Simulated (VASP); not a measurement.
VASP runs on SiRu (space group P2_13) share one base input (PBE GGA, plane waves, VASP's PBE PAW potentials (set 64)) and change the settings named in each case.

**POSCAR**
```
SiRu
1
    4.7486230000     0.0000000000     0.0000000000
    0.0000000000     4.7486230000     0.0000000000
    0.0000000000     0.0000000000     4.7486230000
Si Ru
4 4
Direct
  0.1624200000   0.3375800000   0.6624200000
  0.3375800000   0.6624200000   0.1624200000
  0.6624200000   0.1624200000   0.3375800000
  0.8375800000   0.8375800000   0.8375800000
  0.8705900000   0.6294100000   0.3705900000
  0.6294100000   0.3705900000   0.8705900000
  0.3705900000   0.8705900000   0.6294100000
  0.1294100000   0.1294100000   0.1294100000
```

**KPOINTS**
```
Automatic mesh
0
Gamma
7 7 7
0 0 0
```

INCAR:
```
ENCUT = 300   ! plane-wave cut-off (eV)
ISMEAR = -1
LREAL = .FALSE.
LCHARG = .FALSE.
SIGMA = 0.05   ! width (eV)
ALGO = Normal   ! blocked Davidson
GGA = PE   ! PBE
EDIFF = 1E-6
ISIF = 2
PREC = Accurate
NELM = 100   ! most electronic steps
LASPH = .TRUE.   ! aspherical one-centre terms
LWAVE = .FALSE.
SYSTEM = SiRu
LMAXMIX = 4
```

POTCAR, in this order: Si Ru_pv (PBE.64 set). Program: vasp_std.

| change | E(σ→0) (eV/atom) | pressure (GPa) | largest force (eV/Å) | −TS (eV) |
|---|---|---|---|---|
| base run | -7.9555 | -2.45 | 0.062 | -0.0104 |
| ENCUT = 120 | 2.7168 | -994.84 | 0.361 | -0.0130 |
| ENCUT = 150 | -5.7254 | -356.64 | 0.144 | -0.0210 |
| ENCUT = 180 | -7.5025 | -114.94 | 0.160 | -0.0128 |
| ENCUT = 210 | -7.8599 | -32.47 | 0.127 | -0.0110 |
| ENCUT = 240 | -7.9324 | -8.01 | 0.061 | -0.0106 |
| ENCUT = 270 | -7.9515 | -2.59 | 0.064 | -0.0104 |
| ENCUT = 345 | -7.9567 | -2.96 | 0.054 | -0.0105 |
| ENCUT = 390 | -7.9582 | -2.56 | 0.055 | -0.0105 |
| ENCUT = 450 | -7.9593 | -2.02 | 0.056 | -0.0105 |
| ENCUT = 525 | -7.9595 | -1.97 | 0.057 | -0.0105 |
| ENCUT = 600 | -7.9596 | -1.98 | 0.057 | -0.0105 |
| GGA_COMPAT = .FALSE., LNONCOLLINEAR = .TRUE., LSORBIT = .TRUE., MAGMOM = 0.0 0.0 0.0 0.0 0.0 0.0 0.0 0.0 0.0 0.0 0.0 0.0 0.0 0.0 0.0 0.0 0.0 0.0 0.0 0.0 0.0 0.0 0.0 0.0, program vasp_ncl | -8.0183 | -2.36 | 0.056 | -0.0120 |
 Energies of different potentials or functionals have different zeros.  The base run's pressure lies -0.47 GPa from that at 600 eV (Pulay error).

Left out are runs that ran out of time, are held back, or changed the cell or the kind of run, fixed moments of cells without a moment, rows past the twelfth, gaps on odd meshes, pressures of charged cells and columns that move by less than the noise.

The structure comes from a computed database's SiRu entry; how it stands against other phases isn't given here. The cell was not relaxed at this level, forces remain on its atoms, its lattice was scaled by up to 2.5 %.
